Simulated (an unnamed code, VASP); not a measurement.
## InSe (In2Se2 monolayer) in two plane-wave programs

Aim: how closely do two programs agree when they are given the same cell, functional and k mesh? Of the first pair: The structure shown is the start of the unnamed-code relaxation below; VASP solves that cell, so the two are compared at the walk's first step.

Main program and level: unnamed code; plane waves, with VASP 6.6.1 beside it; PBE with D3(BJ).

## (1) Starting point

The cell holds 4 atoms: 2 Se and 2 In. Cell: a = 4.134 Å, b = 4.134 Å, c = 41.243 Å, α = 90.0°, β = 90.0°, γ = 120.0°. Vacuum lies along c.

## (2) the unnamed code: relaxation, PBE with D3(BJ)

The unnamed code runs on its default PAW (the set named soft_2) files.

The two programs are compared at the cell with which this relaxation starts, whose forces are those of its first step.

File input.yaml:

```yaml
crystal:
  lattice:
    - [4.134, 0.0, 0.0]
    - [-2.067, 3.5801490192, 0.0]
    - [0.0, 0.0, 41.2429094638]
  atoms:
    - { symbol: Se, position: [0.3333333333, 0.6666666667, 0.4376509862] }
    - { symbol: In, position: [0.0, 0.0, 0.4655698393] }
    - { symbol: In, position: [0.0, 0.0, 0.5344301607] }
    - { symbol: Se, position: [0.3333333333, 0.6666666667, 0.5623490138] }
  periodic: [true, true, false]
kpoints:
  mp_grid: { grid: [12, 12, 1] }
hamiltonian:
  xc: pbe
  dispersion: d3bj
scf:
  occupations: { method: fermi_dirac, width: 0.05 }
  convergence: { dr2_threshold: 1.0e-09 }
relax:
  f_tol: 0.004
  max_steps: 90
  cell: {}
output:
  write_potential: true
  write_density: true
  volumetric_format: npy
```

The run is started by

```bash
$ dft run input.yaml --threads 2 --pin off --max-ram 3072MiB --backend cpu --events-out ev --progress --plain --runs-dir out
```

Numbers of over 12 decimals in the logs are rounded to 6 here.

What it wrote:

```text
Warning: relax.cell: scf.convergence.dr2_threshold = 1e-9 eV is looser than the 1.74438096847e-10 eV advised for a relaxation that steers and ends on the stress (1e-10 eV for each atom of the cell: 4, times the square of relax.cell.stress_2d_tol = 0.05 N/m over 15.1 Å (the atoms' height at the walk's start and 5 Å past either face), 3.302e-2 GPa, over a crystal's default 0.05). What an SCF threshold leaves in a stress goes as its square root, and in the free energy as the threshold itself, and one threshold admits the most on a small cell: [figures from the program's tests cut] Set scf.convergence.dr2_threshold to 1.74438096847e-10 eV or tighter. [rest of the remark cut]
Engine: dft, aarch64-unknown-linux-gnu
Pseudopotentials: kind: paw
Pseudopotential: Se, paw, valence charge 16, recommended cutoff 420 eV (normal), Se.paw
Pseudopotential: In, paw, valence charge 13, recommended cutoff 420 eV (normal), In.paw
Functional definition: PBE
  parameter kappa = 0.804
  parameter beta = 0.066725
  exchange = pbe_x(kappa = kappa, mu = beta*pi^2/3)
  correlation = pbe_c(beta = beta)
Crystal: 4 atoms, lattice volume = 610.409 Å³
Basis set: ecut = 420 eV, 11765 PW (Γ), exchange–correlation on 60×60×576 points (8 copies of the dense FFT grid, shifted against one another)
Bands: 35, of which v1, the nominal top of the filled ones, is band 29 counted from 1 (28 counted from 0)
Symmetry: 12 space group operations
Space group: P-6m2 (ITA 187), of the structure as read, at distance tolerance 8.5e-5 Å
k-points: 19 of 144 (time reversal used)
Non-local potential: Se, projectors of the file, l = 0: 2, l = 1: 2, l = 2: 3, l = 3: 1
Non-local potential: In, projectors of the file, l = 0: 2, l = 1: 2, l = 2: 2, l = 3: 2
PAW form: soft (Blöchl's): semilocal exchange-correlation on the pseudo side does not see the compensation charge
PAW one-centre angular grid: Se, 590 points (default); XC on 64 Gauss nodes
PAW one-centre angular grid: In, 590 points (default); XC on 64 Gauss nodes
Initial density: superposition of atomic densities (neutral atoms: chi_scale 0, normalization atom), corrected by the library's trained network
Initial wavefunctions: pseudopotential atomic-orbital guess
Functional: x = pbe(κ = 0.804, μ = 0.219515), c = pbe(β = 0.066725)
SCF iter   1: F=—  HF=-22136.729646 eV  |F-HF|=—  |Δ(HF+E_count)|=         —  Δρ=9.87e-4  dr2=1.17e-2  ethr=1.77e-3  ⟨swp⟩=12.7  Hψ=3900  notcnv=0
preconditioner: auto → Resta (q_TF=auto, 1.843 Å⁻¹)  ε∞=1.4  [insulator: Δε(μ)=0.933 eV  Ē_g=13.822 eV  σ=0.050 eV  W_gap=1.00  n_scr=66 (ndim 8)  ℏωp=9.3 eV  f_vac=0.786  D(μ)=0.00/eV (n_scr^D=0)  ε∞_Penn≈1.4  vacuum switching on, ρ_ref=1.4e-2 e/Å³]
SCF iter   2: F=—  HF=-22136.729578 eV  |F-HF|=—  |Δ(HF+E_count)|=   6.88e-5  Δρ=4.04e-4  dr2=4.48e-3  ethr=2.01e-5  ⟨swp⟩=3.2  Hψ=1494  notcnv=0  defer=19
SCF iter   3: F=—  HF=-22136.729002 eV  |F-HF|=—  |Δ(HF+E_count)|=   5.75e-4  Δρ=2.26e-4  dr2=4.52e-4  ethr=7.72e-6  ⟨swp⟩=3.6  Hψ=1169  notcnv=0  defer=19
SCF iter   4: F=—  HF=-22136.729239 eV  |F-HF|=—  |Δ(HF+E_count)|=   2.37e-4  Δρ=7.80e-5  dr2=4.20e-5  ethr=7.80e-7  ⟨swp⟩=2.9  Hψ=1075  notcnv=0  defer=19
SCF iter   5: F=—  HF=-22136.729287 eV  |F-HF|=—  |Δ(HF+E_count)|=   4.75e-5  Δρ=1.94e-5  dr2=2.38e-6  ethr=7.24e-8  ⟨swp⟩=3.1  Hψ=1175  notcnv=0  defer=19
SCF iter   6: F=—  HF=-22136.729365 eV  |F-HF|=—  |Δ(HF+E_count)|=   7.85e-5  Δρ=4.49e-6  dr2=1.27e-7  ethr=4.11e-9  ⟨swp⟩=3.5  Hψ=1478  notcnv=0  defer=19
SCF iter   7: F=—  HF=-22136.729366 eV  |F-HF|=—  |Δ(HF+E_count)|=   7.74e-8  Δρ=1.15e-6  dr2=7.64e-9  ethr=2.19e-10  ⟨swp⟩=2.8  Hψ=1329  notcnv=0  defer=19
SCF iter   8: F=-22136.729366 eV  HF=-22136.729366 eV  |F-HF|=7.07e-9  |Δ(HF+E_count)|=   3.01e-8  Δρ=3.35e-7  dr2=4.84e-10  ethr=1.72e-12  ⟨swp⟩=11.6  Hψ=4917  notcnv=0
SCF 1 converged in 8 iterations: F = -22136.729366 eV  dr2 = 4.84e-10
  greatest PAW one-centre occupation: 1.000 electrons in one spin orbital (limit 2), on the Se atom at site 3 (counted from 0), in its partial waves of l = 2
relax step   1: F+E_penalty+E_count = -22136.72936561 eV  Δ(F+E_penalty+E_count) = +0.000e0 eV  max|allowed force component| = 6.332e-1 eV/Å  Δτ_max = 0.0000 Å  P = -0.247 N/m  Ω = 610.409 Å³  fix = [c, alpha, beta]  reactions: c +0.000 N/m  (8 SCF iters, accepted)
[...]
relax step   5: F+E_penalty+E_count = -22136.81333052 eV  Δ(F+E_penalty+E_count) = -3.276e-3 eV  max|allowed force component| = 9.874e-3 eV/Å  Δτ_max = 0.0008 Å  P = -0.026 N/m  Ω = 579.311 Å³  energy of the carried Pulay correction = +1.158e-3 eV  fix = [c, alpha, beta]  reactions: c +0.000 N/m  (7 SCF iters, accepted)
[...]
relax step   6: F+E_penalty+E_count = -22136.81334465 eV  Δ(F+E_penalty+E_count) = -1.413e-5 eV  max|allowed force component| = 3.693e-4 eV/Å  Δτ_max = 0.0004 Å  P = -0.001 N/m  Ω = 579.169 Å³  energy of the carried Pulay correction = +1.164e-3 eV  fix = [c, alpha, beta]  reactions: c +0.000 N/m  (5 SCF iters, accepted)
[...]
relax step   7: F+E_penalty+E_count = -22136.81222283 eV  Δ(F+E_penalty+E_count) = +1.122e-3 eV  max|allowed force component| = 5.870e-4 eV/Å  Δτ_max = 0.0000 Å  P = -0.003 N/m  Ω = 579.169 Å³  fix = [c, alpha, beta]  reactions: c +0.000 N/m  stress off target by 3.14e-3 N/m on what of the cell is left free  SCF on the basis re-selected at this cell (its energy is not comparable with the rows above)  (5 SCF iters)
basis re-selected at this cell: Δ(F+E_penalty+E_count) = +1.122e-3 eV, ΔP = -0.002 N/m vs the last step (what re-selecting the basis moved, of the pressure what is left beyond the Pulay correction that the steps carried, after the strain that the cell walked since its last selection, with what the two solves' SCF thresholds leave and, on support functions, any second-order correction that the steps lacked; it is no measure of the basis error at this ecutwfc). The dense FFT grid was sized anew with the basis: this SCF ran on 27×27×288 points, the steps before it on 30×30×288, so part of this shift can come from that change (see relax.cell in the input reference). [rest of the remark cut]
SCF converged after 5 iterations
Free energy (F): -22136.812223 eV
Harris-Foulkes:  -22136.812223 eV  (|F-HF|=2.18e-10)
Internal energy: -22136.812223 eV  (E = F + TS)
E sigma→0 (E₀):  -22136.812223 eV
Entropy (-TS):   -0.000000 eV (-0.000 meV/atom)
Fermi energy:    -5.097821 eV
--- Per-component energies (eV) ---
  E_band       = -1634.630408
  E_kinetic    = 721.803381
  E_local      = -175180.667754  (includes V_loc(G=0)·N_el)
  E_nonlocal   = -457.048699
  E_hartree    = 86922.232885
  E_xc         = -638.186202
  E_vxc        = -393.746822  (∫ρ·V_xc dr)
  E_paw        = -12132.833161  (= ΣΔE_a)
  E_vpaw       = -169.436226  (= ΣTr[D̂ρ^β])
  E_aug_tail   = -0.001151  (compensation charges beyond the density's cutoff)
  E_ewald      = 78628.774277
  E_disp       = -0.885800  (pairwise vdW)
  E_smearing   = -0.000000  (= −TS)
  E_closure    = 0.000000  (closes the sum)
  Σ components = -22136.812223   (vs F -22136.812223, Δ=0.00e0)
--- Forces (eV/Å), atoms counted from 1 ---
  atom   1  Se     0.00000000    -0.00000000    -0.00058703
  atom   2  In    -0.00000000     0.00000000     0.00014884
  atom   3  In    -0.00000000     0.00000000    -0.00014884
  atom   4  Se     0.00000000    -0.00000000     0.00058703
  max |Σ_I F_I| component: 1.85e-17 eV/Å
--- 2D stress c σ (N/m, compression-positive) ---
       -0.003139       0.000000       0.000000
        0.000000      -0.003139       0.000000
        0.000000       0.000000       0.000000
  P = ½ c Tr σ = -0.0031 N/m
--- Band table (eV; the first three rows and the last of 19) ---
  k-point 0: bands = [... 25 lower, -6.4396, -6.3662, -6.3662, -6.0636, -4.3636, -3.1461, -0.9116, -0.9116, ... 2 higher]
  k-point 1: bands = [... 25 lower, -6.7631, -6.5257, -6.4422, -6.0153, -3.9959, -2.7634, -1.3253, -0.8432, ... 2 higher]
  k-point 2: bands = [... 25 lower, -7.3863, -6.7448, -6.6372, -5.9950, -3.4501, -2.4811, -1.5770, -0.7107, ... 2 higher]
  k-point 18: bands = [... 25 lower, -8.7210, -7.7086, -7.2513, -7.0611, -3.4189, -2.8830, -1.9463, -0.9396, ... 2 higher]
  the weakly bound empty levels are not read free of the cell's end (no_gap_told)
--- Relaxed structure (6 steps of the walk, 5 accepted, 1 SCFs on fresh bases) ---
  F+E_penalty+E_count = -22136.81222283 eV   max|allowed force component| = 5.870e-4 eV/Å   (the final SCF, on the basis selected at the relaxed cell)
  cell:  # Å, volume = 579.1687 Å³
    - [4.026823, 0, 0.0]
    - [-2.013412, 3.487331, 0.0]
    - [0.0, 0.0, 41.2429094638]
  atoms:
    - { symbol: Se, position: [0.333333, 0.666667, 0.434716] }
    - { symbol: In, position: [0, -3.7007434155248937e-17, 0.466121] }
    - { symbol: In, position: [0, -3.7007434155248937e-17, 0.533879] }
    - { symbol: Se, position: [0.333333, 0.666667, 0.565284] }
```

Wall time 2.4 min (2 threads of Arm Neoverse V1, shared host); peak memory 0.88 GiB.

## (3) VASP: single point, PBE with D3(BJ), start cell, pair 1

The same cell, functional, mesh and smearing now go to VASP, with its own data sets.

Lines of VASP's logs that name or quote its potential files are left out.

File INCAR:

```
SYSTEM = InSe
PREC = Accurate
ENCUT = 400
EDIFF = 1E-06
NELM = 120
ISMEAR = -1
SIGMA = 0.05
LREAL = .FALSE.
ALGO = Normal
GGA = PE
IVDW = 12
NBANDS = 25
LORBIT = 11
LWAVE = .FALSE.
LCHARG = .FALSE.
ISIF = 2
LDIPOL = .TRUE.
IDIPOL = 3
DIPOL = 0.5 0.5 0.5
LVHAR = .TRUE.
LASPH = .TRUE.
GGA_COMPAT = .FALSE.
EFERMI = MIDGAP
NELMDL = -8
KPAR = 2
```

File POSCAR:

```
InSe
1.0
    4.1340000000      0.0000000000      0.0000000000
   -2.0670000000      3.5801490000      0.0000000000
    0.0000000000      0.0000000000     41.2429090000
Se In
2 2
Direct
    0.3333333333      0.6666666667      0.4376509911
    0.3333333333      0.6666666667      0.5623490089
    1.0000000000      0.0000000000      0.4655698390
    1.0000000000      0.0000000000      0.5344301610
```

File KPOINTS:

```
Automatic mesh
0
Gamma
12 12 1
0 0 0
```

The projector-augmented-wave data sets are Se and In_d (PBE family, release 64).

The run is started by

```bash
$ mpirun -np 2 vasp_std
```

What it wrote:

```text
[banner, memory and clock lines left out]
running    2 mpi-ranks, on    1 nodes
 distrk:  each k-point on    1 cores,    2 groups
 distr:  one band on    1 cores,    1 groups

 POSCAR found type information on POSCAR SeIn
 POSCAR found :  2 types and       4 ions
 LDA part: xc-table for (Slater+PW92), standard interpolation
 POSCAR, INCAR and KPOINTS ok, starting setup
 FFT: planning ... GRIDC
 FFT: planning ... GRID_SOFT
 FFT: planning ... GRID
 WAVECAR not read
 entering main loop
       N       E                     dE             d eps       ncg     rms          rms(c)
DAV:   1     0.240488946736E+03    0.24049E+03   -0.12985E+04  1286   0.898E+02
DAV:   2     0.127871008443E+02   -0.22770E+03   -0.22508E+03  1133   0.262E+02
DAV:   3    -0.138902503112E+02   -0.26677E+02   -0.26539E+02  1256   0.103E+02
DAV:   4    -0.146170721130E+02   -0.72682E+00   -0.72556E+00  1168   0.223E+01
DAV:   5    -0.146429263002E+02   -0.25854E-01   -0.25851E-01  1506   0.350E+00
DAV:   6    -0.146435251746E+02   -0.59887E-03   -0.59887E-03  1451   0.460E-01
DAV:   7    -0.146435342292E+02   -0.90546E-05   -0.90553E-05  1482   0.512E-02
DAV:   8    -0.146435344433E+02   -0.21406E-06   -0.21348E-06  1099   0.841E-03    0.631E+00
DAV:   9    -0.141723753741E+02    0.47116E+00   -0.10026E+00  1249   0.157E+01    0.390E+00
DAV:  10    -0.141593859701E+02    0.12989E-01   -0.56317E-01  1369   0.536E+00    0.910E-01
DAV:  11    -0.141525201745E+02    0.68658E-02   -0.61203E-02  1447   0.291E+00    0.573E-01
DAV:  12    -0.141538723370E+02   -0.13522E-02   -0.83774E-03  1037   0.446E-01    0.129E-01
DAV:  13    -0.141539713449E+02   -0.99008E-04   -0.62133E-04  1385   0.281E-01    0.720E-02
DAV:  14    -0.141541414360E+02   -0.17009E-03   -0.34189E-04  1040   0.108E-01    0.193E-02
[...]
DAV:  18    -0.141542813350E+02   -0.57897E-04   -0.46570E-06   917   0.809E-03    0.182E-03
DAV:  19    -0.141543159814E+02   -0.34646E-04   -0.23319E-06   916   0.538E-03    0.171E-03
DAV:  20    -0.141543337506E+02   -0.17769E-04   -0.70315E-07   869   0.422E-03    0.957E-04
DAV:  21    -0.141543441636E+02   -0.10413E-04   -0.32988E-07   831   0.355E-03    0.446E-04
DAV:  22    -0.141543483935E+02   -0.42299E-05   -0.50704E-08   840   0.126E-03    0.344E-04
DAV:  23    -0.141543518765E+02   -0.34829E-05   -0.34838E-08   772   0.819E-04    0.164E-04
DAV:  24    -0.141543542772E+02   -0.24007E-05   -0.65406E-08   792   0.969E-04    0.186E-04
DAV:  25    -0.141543549800E+02   -0.70282E-06   -0.77666E-09   710   0.491E-04
   1 F= -.15004878E+02 E0= -.15004875E+02  d E =-.639067E-05
```

(Continued in part 2 of 2.)

[Lines on the potential files, build, host, timing and source positions are cut from VASP's logs without a mark.]

[Logs are printed without paths, hosts, clocks, repeated set-up lines and the standing remarks that a program may print on its own settings, such as how far it seeks lower states.]

[Hosts, paths, dates, database ids (printed as entryN), source tags and the programs' standing remarks are cut or masked in the printed files.]

[VASP runs that did not converge can be left out without a line of their own.]
